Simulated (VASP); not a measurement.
Computed with PBE GGA with D3 dispersion (zero damping), VASP's PBE PAW potentials (set 64) (plane waves; VASP 6.6.1).

Input for VASP

**POSCAR**
```
Mg2Si
1.0
  0.0000000000   3.1092135689   3.1092135689
  3.1092135689   0.0000000000   3.1092135689
  3.1092135689   3.1092135689   0.0000000000
Mg Si
2 1
Cart
  1.5546067845   1.5546067845   1.5546067845
  4.6638203534   4.6638203534   4.6638203534
  0.0000000000   0.0000000000   0.0000000000
```

**KPOINTS**
```
K-points
0
Gamma
 6 6 6
0 0 0
```

### INCAR
```
# general
SYSTEM=Mg2Si
PREC  =Accurate
ENCUT =520   # plane-wave cut-off (eV)
LREAL =.False.   # projection in real space or not
LASPH =.True.

# electronic loop
EDIFF =1E-7   # SCF stop (eV)
NELM  =100   # most electronic steps
ALGO  =Normal   # blocked Davidson

# smearing
ISMEAR=0
SIGMA =0.05

# functional
GGA   =PE   # PBE
IVDW  =11   # D3, zero damping

# ions
ISIF  =2

# output
LWAVE =.False.
LCHARG=.False.
```

POTCAR, in this order: Mg Si (PBE.64 set). Program: vasp_std.

What VASP printed:

**OSZICAR**
```
       N       E                     dE             d eps       ncg     rms          rms(c)
DAV:   1     0.664990751392E+01    0.66499E+01   -0.27936E+03   256   0.721E+02
DAV:   2    -0.888649128076E+01   -0.15536E+02   -0.14765E+02   344   0.673E+01
DAV:   3    -0.940936963001E+01   -0.52288E+00   -0.47965E+00   320   0.119E+01
DAV:   4    -0.941311223661E+01   -0.37426E-02   -0.37426E-02   408   0.107E+00
DAV:   5    -0.941312722335E+01   -0.14987E-04   -0.14987E-04   352   0.495E-02    0.365E+00
DAV:   6    -0.891821563860E+01    0.49491E+00   -0.11788E+00   280   0.464E+00    0.211E+00
DAV:   7    -0.884387164332E+01    0.74344E-01   -0.41819E-01   312   0.294E+00    0.964E-01
DAV:   8    -0.884382248624E+01    0.49157E-04   -0.10736E-02   288   0.764E-01    0.228E-01
DAV:   9    -0.884379946474E+01    0.23022E-04   -0.18020E-04   376   0.946E-02    0.163E-01
DAV:  10    -0.884387313338E+01   -0.73669E-04   -0.22611E-04   296   0.863E-02    0.756E-02
DAV:  11    -0.884386733482E+01    0.57986E-05   -0.95378E-06   296   0.171E-02    0.383E-02
DAV:  12    -0.884386567230E+01    0.16625E-05   -0.96797E-06   264   0.152E-02    0.387E-03
DAV:  13    -0.884386574888E+01   -0.76588E-07   -0.20686E-07   352   0.346E-03
   1 F= -.95313686E+01 E0= -.95312780E+01  d E =-.181156E-03
```

### OUTCAR
```
------------------------ aborting loop because EDIFF is reached ----------------------------------------
 Edisp (eV)   -0.68750
  FORCE on cell =-STRESS in cart. coord.  units (eV):
  Direction    XX          YY          ZZ          XY          YZ          ZX
  --------------------------------------------------------------------------------------
  Total       0.72054     0.72054     0.72054     0.00000    -0.00000     0.00000
  in kB      19.20392    19.20392    19.20392     0.00000    -0.00000     0.00000
  external pressure =       19.20 kB  Pullay stress =        0.00 kB
  volume of cell :       60.11
      direct lattice vectors                 reciprocal lattice vectors
     0.000000000  3.109213569  3.109213569    -0.160812369  0.160812369  0.160812369
     3.109213569  0.000000000  3.109213569     0.160812369 -0.160812369  0.160812369
     3.109213569  3.109213569  0.000000000     0.160812369  0.160812369 -0.160812369
  FREE ENERGIE OF THE ION-ELECTRON SYSTEM (eV)
  ---------------------------------------------------
  free  energy   TOTEN  =        -9.5313685565 eV

  energy  without entropy=       -9.5311874002  energy(sigma->0) =       -9.53127798
```
(Selected blocks of OUTCAR.)

The compound is Mg2Si in the antifluorite structure. This cell is one point of a volume scan, at 0.97 of the reference volume.
